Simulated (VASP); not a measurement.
These are PBEsol GGA, VASP's PBE PAW potentials (set 64) (plane waves; VASP) values and carry that method's errors.

A VASP calculation is set up with these files.

KPOINTS:
```
K-points
0
G
15 15 9
```

INCAR:
```
! general
SYSTEM  = Os
PREC    = Accurate
ENCUT   = 500   ! plane-wave cut-off (eV)
LREAL   = .FALSE.
LASPH   = .TRUE.

! electronic loop
EDIFF   = 1E-6   ! SCF stop (eV)
NELM    = 100
ALGO    = Normal
LMAXMIX = 6

! smearing
ISMEAR  = 1   ! Methfessel-Paxton
SIGMA   = 0.1   ! width (eV)

! functional
GGA     = PS   ! PBEsol

! ions
IBRION  = 2   ! conjugate gradients
NSW     = 40   ! most ionic steps
ISIF    = 3   ! ions, shape and volume
EDIFFG  = -0.02
PSTRESS = 200

! output
LWAVE   = .FALSE.
LCHARG  = .FALSE.
```

### POSCAR
```
Os
1
    1.3451024659    -2.3297854346    -0.0000000000
    1.3451024659     2.3297854346    -0.0000000000
   -0.0000000000     0.0000000000     4.2598254604
Os
2
Direct
  0.3333330000   0.6666670000   0.2500000000
  0.6666670000   0.3333330000   0.7500000000
```

POTCAR, in this order: Os (PBE.64 set). Program: vasp_std.

Unless said otherwise, spin-orbit coupling is left out, though it shifts the bands of the heavy elements here.

Problem. Predict the energy per atom (σ→0, without the pressure–volume term) and the band gap (on the k-mesh).

Solution. 
The energy per atom (σ→0) is -12.212 eV/atom and the band gap (on the k-mesh) comes out as none (metal, semimetal or under 0.01 eV). The pressure is 19.90 GPa, close to the 20 GPa that PSTRESS sets. F and E0 in the last line of OSZICAR are for the whole cell and include the pressure–volume term.

### OSZICAR
```
...
DAV:   6    -0.247838822361E+02    0.11134E+01   -0.11094E+00  3508   0.971E+00    0.128E+01
DAV:   7    -0.244325756202E+02    0.35131E+00   -0.84645E-01  3640   0.835E+00    0.582E-01
DAV:   8    -0.244254547628E+02    0.71209E-02   -0.88366E-03  3360   0.825E-01    0.312E-01
DAV:   9    -0.244237486257E+02    0.17061E-02   -0.14195E-03  3460   0.470E-01    0.512E-02
DAV:  10    -0.244237737721E+02   -0.25146E-04   -0.44472E-05  3692   0.639E-02    0.128E-02
DAV:  11    -0.244237501546E+02    0.23618E-04   -0.59224E-06  3332   0.308E-02    0.953E-04
DAV:  12    -0.244237496096E+02    0.54503E-06   -0.12345E-07  1708   0.410E-03
   1 F= -.21090925E+02 E0= -.21091188E+02  d E =-.210909E+02
```

The compound is Os in the hcp structure. It was relaxed first under an external pressure of 20 GPa.
